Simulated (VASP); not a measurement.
Re (hcp) relaxed at rising pressure, in one space group throughout; other phases were not tried. The pressures are those reached. All values below come from PBE GGA, VASP's PBE PAW potentials (set 64) (plane waves; VASP).

```csv
P (GPa),V (Å³/atom),k-mesh
-0.05,14.931,15×15×8
4.88,14.741,15×15×8
9.87,14.561,15×15×8
19.93,14.233,15×15×8
29.93,13.941,15×15×8
```

The run at 45.01 GPa used a denser mesh, 16×16×9; such a change leaves a small step in the series.

Task: Fit an equation of state and predict the volume at 45.01 GPa.

Result: Least squares on the third-order Birch-Murnaghan form, P = (3B0/2)(y⁷ − y⁵)[1 + (3/4)(B′ − 4)(y² − 1)] with y = (V0/V)^(1/3), gives V0 = 14.929 Å³/atom, B0 = 375 GPa and B′ = 4.5, and so 13.555 Å³/atom. The run gave 13.546 Å³/atom, -0.1 % from the fit, a difference small enough that the change of mesh may account for it.

Pressures at which the relaxation failed are left out.

The compound is Re in the hcp structure.
